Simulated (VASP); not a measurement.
A 62-atom supercell of InP (zinc blende) holds In vacancy with a neighbouring P vacancy in charge state +2. Two spin states are compared by single-point energies, each at its own atomic positions from PBE: a closed shell (0 μB, run without spin polarisation) and a state with the total moment held at 2 μB. An open-shell singlet, which could lie below the closed shell, isn't tried. Calculation: HSE06 screened hybrid, VASP's PBE PAW potentials (set 64) (plane waves; VASP 6.6.1). Run with PREC = Normal, LREAL = Auto, ISYM = 0, NELECT = 246.0, EDIFF = 1E-5, 400 eV cut-off, 1×1×1 Γ-centred mesh, Gaussian smearing of 0.050 eV, potentials In P.

The cell is charged, with a uniform compensating background. The supercell is sampled at Γ alone, which is coarse: total energies, pressure and levels can be off, energies of defects by several tenths of an eV.

Question: Which of these two spin states lies lower, and by how much?

Answer: The state with 2 μB lies lower, by 0.47 eV.

The cell is a supercell with a defect, built from InP (zinc blende). The cell's shape comes from a PBE relaxation.
